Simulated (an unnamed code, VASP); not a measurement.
# C214N in two plane-wave programs

One calculation is typed for both programs; each brings its own data sets. How far apart do they land? The cell is taken from a series of runs on this material, whose earlier steps may have relaxed, scaled, displaced or heated it; both programs get it as it stands.

Main program and level: unnamed code; plane waves, with VASP 6.6.1 beside it; PBE.

## 1. The starting structure

The cell holds 215 atoms: 214 C and 1 N. Its edges and angles: a = 10.715 Å, b = 10.715 Å, c = 10.715 Å, α = 90.0°, β = 90.0°, γ = 90.0°. It derives from C (C (Fd-3m)). Nearest the centre at fractional (0.417, 0.417, 0.417): C105 at 1.66 Å, C106 at 1.66 Å, C107 at 1.67 Å, N215 at 1.67 Å, C39 at 2.51 Å, C86 at 2.51 Å, C40 at 2.51 Å, C88 at 2.51 Å. The cell carries charge −1.

## 2. The unnamed code: single point, PBE

The unnamed code runs on its default PAW (the set named soft_2) files.

A single point takes one fixed geometry, so differences don't come from the geometry; what else differs is listed under the comparison.

input.yaml

```yaml
crystal:
  lattice:
    - [10.71468708, 0.0, 0.0]
    - [0.0, 10.71468708, 0.0]
    - [0.0, 0.0, 10.71468708]
  atoms:
    - { symbol: C, position: [7.817139e-05, 7.05547e-05, -4.465036e-05] }
    - { symbol: C, position: [-0.0002218474, 0.16661733093, 0.16650207198] }
    - { symbol: C, position: [0.16662462832, -0.0002295599, 0.16650220871] }
    - { symbol: C, position: [0.16662452261, 0.16661723433, -0.00034468613] }
    - { symbol: C, position: [0.08333561213, 0.0833283696, 0.08321307171] }
    - { symbol: C, position: [0.08290193969, 0.24978807209, 0.24967257404] }
    - { symbol: C, position: [0.24979508553, 0.08289375047, 0.24967214813] }
    - { symbol: C, position: [0.24979461822, 0.24978750211, 0.08277903683] }
    - { symbol: C, position: [-1.679915e-05, -2.445461e-05, 0.3333115319] }
    - { symbol: C, position: [0.00034168377, 0.16693202715, 0.49983847675] }
    - { symbol: C, position: [0.16694008623, 0.0003325181, 0.4998396633] }
    - { symbol: C, position: [0.16582368597, 0.1658139725, 0.33294239742] }
    - { symbol: C, position: [0.08315265421, 0.08314366226, 0.41648953174] }
    - { symbol: C, position: [0.08446944145, 0.25043973122, 0.58249686736] }
    - { symbol: C, position: [0.25044715454, 0.08445872197, 0.58249839753] }
    - { symbol: C, position: [0.25061868299, 0.25061390672, 0.41317529667] }
    - { symbol: C, position: [0.00029026213, 0.00028209304, 0.6666151645] }
    - { symbol: C, position: [0.00024355374, 0.16687697821, 0.83316557608] }
    - { symbol: C, position: [0.16688484409, 0.00023582919, 0.83316539004] }
    - { symbol: C, position: [0.16723355358, 0.16722395153, 0.66622314753] }
    - { symbol: C, position: [0.08368484879, 0.08367704302, 0.74974999431] }
    - { symbol: C, position: [0.0834810456, 0.25011665638, 0.91646562223] }
    - { symbol: C, position: [0.2501241968, 0.08347354188, 0.91646573587] }
    - { symbol: C, position: [0.25061493777, 0.25060659296, 0.74947546334] }
    - { symbol: C, position: [-1.680991e-05, 0.33342664438, -0.00014002443] }
    - { symbol: C, position: [0.00034094481, 0.49995433618, 0.16681682209] }
    - { symbol: C, position: [0.16582381072, 0.33305808912, 0.16570045713] }
    - { symbol: C, position: [0.16693971454, 0.49995443203, 0.0002171842] }
    - { symbol: C, position: [0.08315204994, 0.41660434201, 0.08302875507] }
    - { symbol: C, position: [0.08446783885, 0.58261329745, 0.25032421307] }
    - { symbol: C, position: [0.25061796686, 0.4132899905, 0.25049751782] }
    - { symbol: C, position: [0.25044685146, 0.58261384973, 0.08434463063] }
    - { symbol: C, position: [0.00011564484, 0.33343443436, 0.33331939045] }
    - { symbol: C, position: [0.00036199058, 0.50015504168, 0.50003926692] }
    - { symbol: C, position: [0.16837642381, 0.33437179928, 0.49864614025] }
    - { symbol: C, position: [0.16837475064, 0.49876272725, 0.33425517128] }
    - { symbol: C, position: [0.08395934327, 0.41677194299, 0.41665607118] }
    - { symbol: C, position: [0.08354277453, 0.58355910056, 0.58344318719] }
    - { symbol: C, position: [0.2516037398, 0.41808670086, 0.58232801444] }
    - { symbol: C, position: [0.25160058921, 0.58244645223, 0.41797196161] }
    - { symbol: C, position: [0.0005713893, 0.33366270464, 0.66636755386] }
    - { symbol: C, position: [8.178919e-05, 0.50010098942, 0.83359803239] }
    - { symbol: C, position: [0.16692552313, 0.33354279607, 0.83319405997] }
    - { symbol: C, position: [0.16622654789, 0.49995198038, 0.66735854854] }
    - { symbol: C, position: [0.08329472775, 0.41698667622, 0.75030297378] }
    - { symbol: C, position: [0.08361252938, 0.58345893182, 0.91686772519] }
    - { symbol: C, position: [0.25026298885, 0.4168099568, 0.91666005542] }
    - { symbol: C, position: [0.2502478249, 0.58357338369, 0.75016275389] }
    - { symbol: C, position: [0.00028986697, 0.66673045935, 0.0001670235] }
    - { symbol: C, position: [0.00024335345, 0.8332808157, 0.16676179981] }
    - { symbol: C, position: [0.16723202235, 0.66633948856, 0.16710939076] }
    - { symbol: C, position: [0.16688465877, 0.83328075791, 0.00012051611] }
    - { symbol: C, position: [0.08368438805, 0.7498655142, 0.08356160013] }
    - { symbol: C, position: [0.08348102973, 0.91658070329, 0.25000150034] }
    - { symbol: C, position: [0.25061427197, 0.74959129401, 0.25049173043] }
    - { symbol: C, position: [0.25012420382, 0.91658074915, 0.08335813061] }
    - { symbol: C, position: [0.0005708168, 0.66648349871, 0.333547706] }
    - { symbol: C, position: [8.152898e-05, 0.83371336694, 0.49998602292] }
    - { symbol: C, position: [0.16622534332, 0.66747518943, 0.49983714824] }
    - { symbol: C, position: [0.16692523307, 0.83330965939, 0.33342813251] }
    - { symbol: C, position: [0.08329378371, 0.75041869274, 0.41687179413] }
    - { symbol: C, position: [0.08361261846, 0.91698302924, 0.5833437659] }
    - { symbol: C, position: [0.25024702921, 0.75027802459, 0.58345842648] }
[... 36 lines left out ...]
    - { symbol: C, position: [0.49876792917, 0.33437058286, 0.16825162849] }
    - { symbol: C, position: [0.50016185752, 0.50015458076, 0.0002396164] }
    - { symbol: C, position: [0.41677757495, 0.41677137011, 0.08383696323] }
    - { symbol: C, position: [0.41809315574, 0.58244348959, 0.25148151909] }
    - { symbol: C, position: [0.58245162973, 0.4180875444, 0.25147861068] }
    - { symbol: C, position: [0.58356648695, 0.58355878465, 0.08342013584] }
    - { symbol: "N", position: [0.32660400761, 0.32659254935, 0.32647833306] }
    - { symbol: C, position: [0.32806452899, 0.50691178399, 0.50679433997] }
    - { symbol: C, position: [0.50691699848, 0.32805734374, 0.50679632613] }
    - { symbol: C, position: [0.50691580579, 0.50690808864, 0.32794379041] }
    - { symbol: C, position: [0.41616069773, 0.58309631273, 0.58298071297] }
    - { symbol: C, position: [0.583104053, 0.41615198294, 0.58298278781] }
    - { symbol: C, position: [0.5831029009, 0.5830952938, 0.41603740959] }
    - { symbol: C, position: [0.33404758432, 0.33403981682, 0.66592115724] }
    - { symbol: C, position: [0.3336074562, 0.50015185183, 0.83334715858] }
    - { symbol: C, position: [0.50015945695, 0.33359956467, 0.83334751397] }
    - { symbol: C, position: [0.50002464245, 0.50001721476, 0.6662683751] }
    - { symbol: C, position: [0.41696808922, 0.41696071601, 0.74963606106] }
    - { symbol: C, position: [0.41687515849, 0.58338462521, 0.9168513075] }
    - { symbol: C, position: [0.5833921148, 0.41686759293, 0.9168515197] }
    - { symbol: C, position: [0.5833064391, 0.58329892621, 0.74984275488] }
    - { symbol: C, position: [0.33367046848, 0.66648341864, 0.00044790053] }
    - { symbol: C, position: [0.3335506295, 0.83330965816, 0.16680268139] }
    - { symbol: C, position: [0.49995884152, 0.66747440447, 0.16610405114] }
    - { symbol: C, position: [0.50010878019, 0.83371321825, -4.127292e-05] }
    - { symbol: C, position: [0.41699414981, 0.75041849702, 0.0831715489] }
    - { symbol: C, position: [0.4168173752, 0.91677533986, 0.25014050837] }
    - { symbol: C, position: [0.58358093236, 0.75027825865, 0.25012517013] }
    - { symbol: C, position: [0.58346649056, 0.91698308894, 0.08348975427] }
    - { symbol: C, position: [0.33404701681, 0.6660364636, 0.3339247812] }
    - { symbol: C, position: [0.33360729388, 0.83346220713, 0.50003698488] }
    - { symbol: C, position: [0.50002501958, 0.66638311361, 0.4999020989] }
    - { symbol: C, position: [0.50015931004, 0.83346245115, 0.33348497528] }
    - { symbol: C, position: [0.41696833538, 0.74975134321, 0.41684551552] }
    - { symbol: C, position: [0.41687518559, 0.91696597623, 0.58326998259] }
    - { symbol: C, position: [0.58330644217, 0.74995760772, 0.58318376147] }
    - { symbol: C, position: [0.58339199529, 0.91696631287, 0.41675301129] }
    - { symbol: C, position: [0.33388544284, 0.66776251159, 0.6676473413] }
    - { symbol: C, position: [0.33361507734, 0.83376779906, 0.83365307378] }
    - { symbol: C, position: [0.50019547288, 0.66687855872, 0.83347789522] }
    - { symbol: C, position: [0.50019541081, 0.8335927834, 0.66676360056] }
    - { symbol: C, position: [0.41678575213, 0.7506814018, 0.75056677465] }
    - { symbol: C, position: [0.41684421803, 0.91690408827, 0.91678963847] }
    - { symbol: C, position: [0.5835472504, 0.75020806723, 0.91675294359] }
    - { symbol: C, position: [0.5835471584, 0.91686796819, 0.75009324058] }
    - { symbol: C, position: [0.66673785574, 0.00028223731, 0.00016717314] }
    - { symbol: C, position: [0.66634550992, 0.16722519929, 0.16710979749] }
    - { symbol: C, position: [0.83328837098, 0.00023593413, 0.16676208071] }
    - { symbol: C, position: [0.83328841668, 0.1668770925, 0.00012066394] }
    - { symbol: C, position: [0.74987276989, 0.08367716198, 0.08356200422] }
    - { symbol: C, position: [0.74959788724, 0.2506071892, 0.25049204889] }
    - { symbol: C, position: [0.91658874258, 0.08347362149, 0.25000159708] }
    - { symbol: C, position: [0.91658855137, 0.25011687149, 0.08335823193] }
    - { symbol: C, position: [0.66649070997, 0.00056309286, 0.33354835569] }
    - { symbol: C, position: [0.66748160621, 0.16621860543, 0.49983672488] }
    - { symbol: C, position: [0.83372118589, 7.394908e-05, 0.49998612223] }
    - { symbol: C, position: [0.83331716222, 0.16691773917, 0.33342808309] }
    - { symbol: C, position: [0.75042621398, 0.08328664268, 0.41687180784] }
    - { symbol: C, position: [0.75028594518, 0.25024008319, 0.58345887138] }
    - { symbol: C, position: [0.91699143648, 0.0836050244, 0.5833436229] }
    - { symbol: C, position: [0.91678374088, 0.25025522094, 0.41669460738] }
    - { symbol: C, position: [0.66687166524, 0.00017701343, 0.6667490755] }
    - { symbol: C, position: [0.66678985666, 0.1669046253, 0.83352084963] }
    - { symbol: C, position: [0.83348378612, 0.00020459983, 0.83336105935] }
    - { symbol: C, position: [0.83364348818, 0.16690481923, 0.66666673092] }
    - { symbol: C, position: [0.75017055334, 0.08359997099, 0.75004798735] }
    - { symbol: C, position: [0.7499906627, 0.25018109216, 0.91694151583] }
    - { symbol: C, position: [0.91677167602, 0.0835243677, 0.91664891332] }
    - { symbol: C, position: [0.91706421639, 0.25018113967, 0.7498678445] }
    - { symbol: C, position: [0.66649078679, 0.33366283756, 0.00044818019] }
    - { symbol: C, position: [0.66748239902, 0.49995217792, 0.16610273018] }
    - { symbol: C, position: [0.83331739369, 0.33354331631, 0.166802599] }
    - { symbol: C, position: [0.83372122612, 0.50010105452, -4.138188e-05] }
    - { symbol: C, position: [0.75042642891, 0.41698696627, 0.08317097488] }
    - { symbol: C, position: [0.75028586561, 0.58357354451, 0.25012431614] }
    - { symbol: C, position: [0.91678351876, 0.41681007165, 0.25014025236] }
    - { symbol: C, position: [0.91699105998, 0.58345882732, 0.08348948432] }
    - { symbol: C, position: [0.66604288946, 0.33403973741, 0.33392446569] }
    - { symbol: C, position: [0.66639092322, 0.50001716368, 0.4999026914] }
    - { symbol: C, position: [0.83347042331, 0.33359959482, 0.5000365576] }
    - { symbol: C, position: [0.8334702437, 0.50015199611, 0.33348447423] }
    - { symbol: C, position: [0.74975836029, 0.4169604899, 0.41684545484] }
    - { symbol: C, position: [0.7499657414, 0.5832989769, 0.5831839649] }
    - { symbol: C, position: [0.91697474859, 0.41686788473, 0.58326908611] }
    - { symbol: C, position: [0.91697411779, 0.58338475896, 0.41675259572] }
    - { symbol: C, position: [0.66777070497, 0.33387750014, 0.66764856793] }
    - { symbol: C, position: [0.66688630607, 0.50018778681, 0.83347786968] }
    - { symbol: C, position: [0.83377587658, 0.3336075307, 0.83365312145] }
    - { symbol: C, position: [0.83360065297, 0.500187745, 0.66676353589] }
    - { symbol: C, position: [0.75068980564, 0.41677794112, 0.75056689975] }
    - { symbol: C, position: [0.7502156847, 0.58353963869, 0.91675310233] }
    - { symbol: C, position: [0.91691246254, 0.4168365136, 0.91678932703] }
    - { symbol: C, position: [0.91687588338, 0.58353961125, 0.75009286898] }
    - { symbol: C, position: [0.66687147945, 0.66686406361, 6.225398e-05] }
    - { symbol: C, position: [0.66678940629, 0.83363550165, 0.16679001281] }
    - { symbol: C, position: [0.83364330927, 0.66678189985, 0.16678976264] }
    - { symbol: C, position: [0.83348360312, 0.83347612797, 8.962901e-05] }
    - { symbol: C, position: [0.75017041122, 0.75016284817, 0.08348503699] }
    - { symbol: C, position: [0.74999050498, 0.91705642791, 0.25006618671] }
    - { symbol: C, position: [0.91706407963, 0.74998300384, 0.25006593871] }
    - { symbol: C, position: [0.91677166109, 0.9167640797, 0.08340926228] }
    - { symbol: C, position: [0.66777011948, 0.66776252422, 0.33376297135] }
    - { symbol: C, position: [0.66688627743, 0.83359267943, 0.50007293954] }
    - { symbol: C, position: [0.83360077241, 0.66687837419, 0.50007271526] }
    - { symbol: C, position: [0.83377542935, 0.83376815725, 0.33349241589] }
    - { symbol: C, position: [0.75068926452, 0.75068155111, 0.41666325312] }
    - { symbol: C, position: [0.75021584776, 0.91686787861, 0.58342457458] }
    - { symbol: C, position: [0.91687594317, 0.75020798669, 0.58342440166] }
    - { symbol: C, position: [0.91691193851, 0.91690476419, 0.41672162723] }
    - { symbol: C, position: [0.66673895612, 0.66673121694, 0.66661625563] }
    - { symbol: C, position: [0.66683481189, 0.83349609607, 0.83338102001] }
    - { symbol: C, position: [0.83350360672, 0.66682744885, 0.83338090925] }
    - { symbol: C, position: [0.8335039004, 0.83349581381, 0.66671218717] }
    - { symbol: C, position: [0.75013179669, 0.75012420617, 0.75000912351] }
    - { symbol: C, position: [0.75013871359, 0.91687378911, 0.91675861651] }
    - { symbol: C, position: [0.91688136724, 0.75013127127, 0.91675858113] }
    - { symbol: C, position: [0.91688169479, 0.91687355708, 0.75001601627] }
  host:
    repeats: [3, 3, 3]
    atoms:
      - { symbol: C, position: [0.0, 0.0, 0.0] }
      - { symbol: C, position: [0.0, 0.5, 0.5] }
      # ... 6 more atoms of the perfect host
total_charge: -1
basis:
  ecutwfc: 420
  xc_grid: 2
hamiltonian:
  xc: pbe
kpoints:
  mp_grid: { grid: [1, 1, 1] }
magnetization:
  spin_polarized: true
  initial_magnetization: 2
  spin_locking: { lock_magnetization: hard }
scf:
  occupations: { method: fermi_dirac, width: 0.01 }
  max_iter: 60
  n_extra_bands: 16
  lower_state_search: "off"
output:
  forces: true
checkpoint:
  read: "../exc.ground.qm1_M2.run"
  write: "../exc0_qm1_M2.ground.l0.33.run"
  compress: false
  write_wavefunctions: false
  write_every: 100000
```

Started as:

```sh
> dft run input.yaml --threads 4 --pin off --max-ram 18841MiB --backend cpu --events-out ev --progress --plain --runs-dir out
```

The program printed:

```text
Warning: the atoms were moved onto the symmetric positions of the space group found under crystal.symmetry.tolerance 1.0e-5 (fractional; no operation is sought that the atoms, as they stand in a round, miss by more than twice it, and no atom is moved by as much as it), and the run uses the moved positions. Before a round's move an operation carried an atom to 5.74e-5 Å from where it should land, the largest such dist [...]
[...]
atom  51  C     -0.00101702    -0.00316116    -0.00101702
  atom  52  C      0.00141173    -0.00010158     0.00139059
  atom  53  C      0.00007946    -0.00003532     0.00007946
  atom  54  C     -0.00225664    -0.00057969    -0.00368988
  atom  55  C     -0.00082726     0.00279208    -0.00082726
  atom  56  C     -0.00368988    -0.00057969    -0.00225664
  atom  57  C     -0.00100930    -0.00176594    -0.00641460
  atom  58  C      0.00366171    -0.00094460     0.00718290
  atom  59  C      0.02866816    -0.00663011     0.02411068
  atom  60  C     -0.00061686     0.00447267    -0.00088947
  atom  61  C      0.00903057    -0.01028050    -0.00925922
  atom  62  C      0.00143110    -0.00002035     0.00010934
  atom  63  C     -0.00265059     0.00160606     0.00484526
  atom  64  C      0.00218335    -0.00063036     0.00004658
  atom  65  C      0.00369887     0.00258582     0.00258582
  atom  66  C      0.00252500     0.00150167     0.00150167
  atom  67  C      0.00079022     0.00106322     0.00202162
  atom  68  C      0.00079022     0.00202162     0.00106322
  atom  69  C     -0.00065879    -0.00064075    -0.00064075
  atom  70  C     -0.00258624    -0.00140234    -0.00140234
  atom  71  C      0.00103583     0.00149079    -0.00058047
  atom  72  C      0.00103583    -0.00058047     0.00149079
  atom  73  C      0.01384583    -0.00279983    -0.00279983
  atom  74  C      0.06817676    -0.00789467    -0.00789467
[...]
atom 208  C      0.00486033     0.00486033     0.00486033
  atom 209  C      0.00106229     0.00277739     0.00277739
  atom 210  C      0.00277739     0.00106229     0.00277739
  atom 211  C      0.00277739     0.00277739     0.00106229
  atom 212  C     -0.00131252    -0.00131252    -0.00131252
  atom 213  C     -0.00164563    -0.00080947    -0.00080947
  atom 214  C     -0.00080947    -0.00164563    -0.00080947
  atom 215  C     -0.00080947    -0.00080947    -0.00164563
  max |Σ_I F_I| component: 1.25e-5 eV/Å
```

Elapsed: 36 s, on 4 threads of Arm Neoverse V2, shared host; peak memory 3.4 GiB.

(Part 1 of 2 ends here.)

[Lines on the potential files, build, host, timing and source positions are cut from VASP's logs without a mark.]

[Logs are printed without paths, hosts, clocks, repeated set-up lines and the standing remarks that a program may print on its own settings, such as how far it seeks lower states.]

[Hosts, paths, dates, database ids (printed as entryN), source tags and the programs' standing remarks are cut or masked in the printed files.]

[VASP runs that did not converge can be left out without a line of their own.]
